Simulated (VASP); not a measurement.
Level of theory: LDA (Ceperley-Alder, Perdew-Zunger), VASP's LDA PAW potentials (set 64) (plane waves; VASP).

The input files of a VASP run:

KPOINTS:
```
kpoints
0
gamma
  10 10 9
0 0 0
```

File POSCAR:
```
YGa2
1
    4.1137764940     0.0000000000     0.0000000000
   -2.0568882470     3.5626348311    -0.0000000000
   -0.0000000000     0.0000000000     3.9939272760
Ga Y
2 1
Direct
  0.3333330000   0.6666670000   0.5000000000
  0.6666670000   0.3333330000   0.5000000000
  0.0000000000   0.0000000000   1.0000000000
```

INCAR:
```
ENCUT=400   ! plane-wave cut-off (eV)
LREAL=.False.
NEDOS=601   ! DOS grid
EDIFF=1E-7   ! SCF stop (eV)
ISIF=2
LORBIT=11   ! lm-projected
NELM=100
LWAVE=.False.
ISMEAR=-5   ! tetrahedra, Bloechl
SYSTEM=YGa2
LMAXMIX=4   ! l cut-off of mixed one-centre charges
LASPH=.True.
LEFG=.True.
ALGO=Normal
LCHARG=.True.
PREC=Accurate
```

POTCAR, in this order: Ga_d Y_sv (LDA.64 set). Program: vasp_std.

What VASP printed:

OSZICAR:
```
       N       E                     dE             d eps       ncg     rms          rms(c)
DAV:   1     0.225517151270E+03    0.22552E+03   -0.16466E+04  3100   0.237E+03
DAV:   2     0.426830139476E+01   -0.22125E+03   -0.21816E+03  3302   0.459E+02
DAV:   3    -0.163970421320E+02   -0.20665E+02   -0.20539E+02  3582   0.122E+02
DAV:   4    -0.172550064594E+02   -0.85796E+00   -0.85618E+00  5358   0.221E+01
DAV:   5    -0.172694161236E+02   -0.14410E-01   -0.14402E-01  3638   0.228E+00    0.268E+01
DAV:   6    -0.165313113415E+02    0.73810E+00   -0.13422E+00  4466   0.767E+00    0.181E+01
DAV:   7    -0.164467333736E+02    0.84578E-01   -0.17549E+00  5344   0.783E+00    0.371E+00
DAV:   8    -0.164131750974E+02    0.33558E-01   -0.82861E-01  3284   0.449E+00    0.140E+00
DAV:   9    -0.163954583942E+02    0.17717E-01   -0.13134E-01  3658   0.173E+00    0.194E-01
DAV:  10    -0.163960686641E+02   -0.61027E-03   -0.52923E-03  3954   0.459E-01    0.474E-01
DAV:  11    -0.163957317783E+02    0.33689E-03   -0.15561E-03  4172   0.181E-01    0.278E-02
DAV:  12    -0.163957314789E+02    0.29941E-06   -0.13519E-04  4304   0.622E-02    0.202E-02
DAV:  13    -0.163957315270E+02   -0.48152E-07   -0.63285E-06  4228   0.143E-02    0.219E-02
DAV:  14    -0.163957322395E+02   -0.71247E-06   -0.32470E-06  4106   0.898E-03    0.803E-04
DAV:  15    -0.163957324074E+02   -0.16788E-06   -0.14597E-07  2838   0.240E-03    0.933E-04
DAV:  16    -0.163957324458E+02   -0.38495E-07   -0.12896E-08  2302   0.100E-03
   1 F= -.16395732E+02 E0= -.16395732E+02  d E =0.000000E+00
```

File OUTCAR:
```
------------------------ aborting loop because EDIFF is reached ----------------------------------------
  FORCE on cell =-STRESS in cart. coord.  units (eV):
  Direction    XX          YY          ZZ          XY          YZ          ZX
  --------------------------------------------------------------------------------------
  Total        0.0541608      0.0541608     -0.0338713      0.0000000     -0.0000000      0.0000000
  in kB        1.4824612      1.4824611     -0.9271092      0.0000000     -0.0000000      0.0000000
  external PRESSURE =       0.6792710 kB  Pullay stress =       0.0000000 kB
  volume of cell :       58.53
      direct lattice vectors                 reciprocal lattice vectors
     4.113776494  0.000000000  0.000000000     0.243085642  0.140345565  0.000000000
    -2.056888247  3.562634831  0.000000000     0.000000000  0.280691131  0.000000000
     0.000000000  0.000000000  3.993927276     0.000000000  0.000000000  0.250380122
  FREE ENERGIE OF THE ION-ELECTRON SYSTEM (eV)
  ---------------------------------------------------
  free  energy   TOTEN  =       -16.3957324458 eV

  energy  without entropy=      -16.3957324458  energy(sigma->0) =      -16.39573245

 total charge

# of ion       s       p       d       f       tot
--------------------------------------------------
    1        0.916   0.995   9.959   0.000  11.869
    2        0.916   0.995   9.959   0.000  11.869
    3        2.166   6.329   1.042   0.025   9.563
--------------------------------------------------
tot          3.998   8.318  20.960   0.025  33.300
```
(Selected blocks of OUTCAR.)

For a metal the tetrahedron method with Blöchl corrections gives inexact stress and forces.

The structure comes from a measured YGa2 entry (P6/mmm) of the Crystallography Open Database, whose conditions weren't checked. It was relaxed first, which changed the volume by -8 %. The electron count is odd and the run is not spin-polarised, which forces a metal.
